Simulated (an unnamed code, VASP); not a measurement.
# TiO2 (amorphous TiO2): VASP beside the unnamed code, part 3 of 3

Aim: how closely do two programs agree when they are given the same cell, functional and k mesh? Of the first pair: The structure shown is the start of the unnamed-code relaxation below; VASP solves that cell, so the two are compared at the walk's first step.

VASP 6.6.1 and the unnamed code.

So far. Step 6 (VASP: single point, PBE, start cell, pair 2): The run ends at a pressure of -1.10 GPa, with forces up to 0.28 eV/Å.

### Step 9. VASP: single point, PBE, pair 3

Level of this step: PBE, no spin polarisation; plane waves and PAW (Ti_sv, O) (VASP).

The same cell, functional and mesh now go to VASP, with its own data sets.

The input, INCAR:

```
SYSTEM = TiO2
PREC = Accurate
ENCUT = 520
EDIFF = 1E-06
NELM = 120
ISMEAR = 0
SIGMA = 0.01
LREAL = Auto
ALGO = Normal
GGA = PE
NBANDS = 400
LASPH = .TRUE.
LORBIT = 11
LWAVE = .FALSE.
LCHARG = .FALSE.
ISIF = 2
GGA_COMPAT = .FALSE.
EFERMI = MIDGAP
NCORE = 2
```

The input, POSCAR:

```
TiO2
1.0
   10.4886300000      0.0000000000      0.0000000000
    0.0000000000     10.4886300000      0.0000000000
    0.0000000000      0.0000000000     10.4886300000
Ti O
28 56
Direct
    0.1689300000      0.1206100000      0.1903600000
    0.9656800000      0.1739000000      0.4397900000
    0.8880400000      0.9631400000      0.6849700000
    0.5348000000      0.5408800000      0.0417500000
    0.6927200000      0.3226200000      0.5105200000
    0.8085900000      0.7626700000      0.9341500000
    0.3702000000      0.3746400000      0.2481500000
    0.9398700000      0.3558600000      0.7477800000
    0.1896200000      0.1391300000      0.7404300000
    0.4043400000      0.2569300000      0.9579400000
    0.1547300000      0.8285900000      0.5304400000
    0.4109100000      0.8640000000      0.7442400000
    0.9987600000      0.5287300000      0.0881900000
    0.2401500000      0.6417600000      0.9307100000
    0.6161900000      0.1323700000      0.7487500000
    0.1355600000      0.4602000000      0.4551400000
    0.9717000000      0.7852000000      0.2595800000
    0.0539600000      0.9436600000      0.9729500000
    0.9132800000      0.6481000000      0.6208400000
    0.8990100000      0.2352100000      0.0562400000
    0.3825300000      0.1158600000      0.4529600000
    0.6635200000      0.9947400000      0.1202200000
    0.3694300000      0.9132800000      0.0689300000
    0.6357000000      0.6135100000      0.7054300000
    0.3963200000      0.6999600000      0.3366000000
    0.3618900000      0.4828100000      0.7011600000
    0.6889500000      0.6045800000      0.3395400000
    0.6442000000      0.8985400000      0.4396200000
    0.0929900000      0.2766600000      0.7496100000
    0.6916300000      0.4452700000      0.3885200000
    0.2644300000      0.8833200000      0.6491700000
    0.6867800000      0.9575300000      0.2791000000
    0.2803500000      0.1538800000      0.5908600000
    0.7795600000      0.0886500000      0.7459400000
    0.8830800000      0.3108500000      0.9042900000
    0.2987100000      0.6181500000      0.7767200000
    0.3830100000      0.8131000000      0.2082300000
    0.4951200000      0.0209500000      0.0990000000
    0.2629800000      0.0718000000      0.3337400000
    0.7677300000      0.1235400000      0.0831800000
    0.2065300000      0.4067000000      0.3089200000
    0.0885900000      0.0207400000      0.8074600000
    0.0211400000      0.1471600000      0.2792000000
    0.3064900000      0.1476100000      0.8642600000
    0.9797700000      0.5262500000      0.7357900000
    0.2755400000      0.7318900000      0.4455100000
    0.9987900000      0.7990900000      0.6225000000
    0.3989400000      0.8601500000      0.9099900000
    0.2164500000      0.9866100000      0.0837000000
    0.3821100000      0.6182600000      0.0269400000
    0.0311400000      0.1210400000      0.0388600000
    0.1500000000      0.7893100000      0.9510700000
    0.7614400000      0.9050400000      0.5640200000
    0.4826200000      0.3856800000      0.1042500000
    0.8257600000      0.7140300000      0.3115300000
    0.9460300000      0.3771600000      0.1283500000
    0.4912700000      0.9918600000      0.4578500000
    0.0551700000      0.8590300000      0.3872800000
    0.9827400000      0.0654900000      0.5728500000
    0.5940700000      0.2268100000      0.6125200000
    0.9017900000      0.8926400000      0.8699700000
    0.5148400000      0.9958100000      0.7268100000
    0.2687400000      0.4574200000      0.5681500000
    0.5542900000      0.2042100000      0.8888100000
    0.5688300000      0.7338400000      0.3980600000
    0.0250700000      0.5874000000      0.4981600000
    0.6079900000      0.5726000000      0.8898100000
    0.4123100000      0.5353900000      0.3062000000
    0.9595800000      0.8725400000      0.1143800000
    0.8109800000      0.3551200000      0.6388800000
    0.2820600000      0.2378800000      0.1273200000
    0.5287200000      0.4916800000      0.6467700000
    0.5151200000      0.7389800000      0.6812500000
    0.3719900000      0.3927700000      0.8476800000
    0.6925700000      0.8514600000      0.0250200000
    0.0475000000      0.6451900000      0.2019800000
    0.1341400000      0.5202200000      0.9840900000
    0.7976700000      0.2105000000      0.4360300000
    0.8838200000      0.6272100000      0.0071200000
    0.6348400000      0.5978600000      0.1693000000
    0.7617100000      0.6082500000      0.5655300000
    0.4340300000      0.2617400000      0.3661300000
    0.7747300000      0.7103900000      0.7739300000
    0.0393400000      0.3151300000      0.4811600000
```

The input, KPOINTS:

```
Automatic mesh
0
Gamma
1 1 1
0 0 0
```

PAW data sets: Ti_sv and O (PBE family, release 64).

Launch:

```bash
$ mpirun -np 8 vasp_gam
```

Numbers of over 12 decimals in the logs are rounded to 6 here.

Output:

```text
[... set-up lines as in an earlier step ...]
 entering main loop
       N       E                     dE             d eps       ncg     rms          rms(c)
DAV:   1     0.134447502751E+05    0.13445E+05   -0.36920E+05   800   0.207E+03
DAV:   2     0.249246358638E+04   -0.10952E+05   -0.10528E+05   800   0.650E+02
DAV:   3    -0.578376816142E+03   -0.30708E+04   -0.29232E+04  1000   0.291E+02
DAV:   4    -0.939574196948E+03   -0.36120E+03   -0.36013E+03  1120   0.110E+02
[...]
DAV:  19    -0.738403629220E+03   -0.10081E-04   -0.24150E-05  1088   0.117E-02    0.959E-03
DAV:  20    -0.738403630987E+03   -0.17679E-05   -0.60795E-06   856   0.716E-03    0.537E-03
DAV:  21    -0.738403631584E+03   -0.59677E-06   -0.42383E-06   760   0.464E-03
   1 F= -.73840363E+03 E0= -.73840363E+03  d E =0.000000E+00
```

From OUTCAR (step 9):

```text
  FREE ENERGIE OF THE ION-ELECTRON SYSTEM (eV)
  ---------------------------------------------------
  free  energy   TOTEN  =      -738.4036315842 eV

  energy  without entropy=     -738.4036315842  energy(sigma->0) =     -738.40363158

[... 1 further part left out ...]
```

The run ends at a pressure of 7.06 GPa, with forces up to 3.8 eV/Å.

### Step 10. Side by side

Both answers:

| quantity | unnamed code | VASP | difference |
| --- | --- | --- | --- |
| gap on the k mesh (eV) | 2.465 | 2.440 | +0.026 |

Forces on 9 of the 84 atoms, those with the largest forces and the largest differences (eV/Å; atoms numbered as in POSCAR):

| atom | unnamed code x, y, z | VASP x, y, z |
| --- | --- | --- |
| Ti3 | 0.307, 0.624, -0.041 | 0.343, 0.545, 0.012 |
| Ti10 | -0.690, 0.774, -0.744 | -0.703, 0.796, -0.616 |
| Ti13 | 0.611, 2.281, -1.624 | 0.600, 2.260, -1.616 |
| Ti19 | 1.583, -2.157, 1.755 | 1.624, -2.116, 1.804 |
| Ti21 | -2.761, 2.472, -0.536 | -2.768, 2.511, -0.509 |
| O32 | 0.528, -0.740, 3.383 | 0.557, -0.738, 3.414 |
| O56 | -0.512, -0.432, 2.956 | -0.509, -0.437, 3.008 |
| O57 | 2.796, -2.449, 0.301 | 2.832, -2.511, 0.310 |
| O81 | -2.452, -0.172, -1.217 | -2.543, -0.204, -1.290 |

The forces differ by 30 meV/Å r.m.s., which is 3.0 % of the r.m.s. force of 1.018 eV/Å (both taken over all components). A gap on the mesh is an upper bound, since the band edges may lie between its points.

### Step 11. What came out

```json
{
  "r.m.s. force difference (single point, PBE, start cell, pair 1)": "33 meV/Å",
  "r.m.s. force difference (single point, PBE, start cell, pair 2)": "32 meV/Å",
  "r.m.s. force difference (single point, PBE, pair 3)": "3.0 % of the r.m.s. force"
}
```

**Reading.** The r.m.s. force difference is 33 meV/Å (single point, PBE, start cell, pair 1), beyond the 12 meV/Å picked in this series as the mark of a large difference. What causes the difference of the single point, PBE, start cell, pair 1 pair stays open here. What causes the difference of the single point, PBE, start cell, pair 2 pair stays open here. 4 further pairs of this series are not shown here. How closely two codes agree says nothing of how well the functional describes the real material.

[Lines on the potential files, build, host, timing and source positions are cut from VASP's logs without a mark.]

[Logs are printed without paths, hosts, clocks, repeated set-up lines and the standing remarks that a program may print on its own settings, such as how far it seeks lower states.]

[Hosts, paths, dates, database ids (printed as entryN), source tags and the programs' standing remarks are cut or masked in the printed files.]

[VASP runs that did not converge can be left out without a line of their own.]
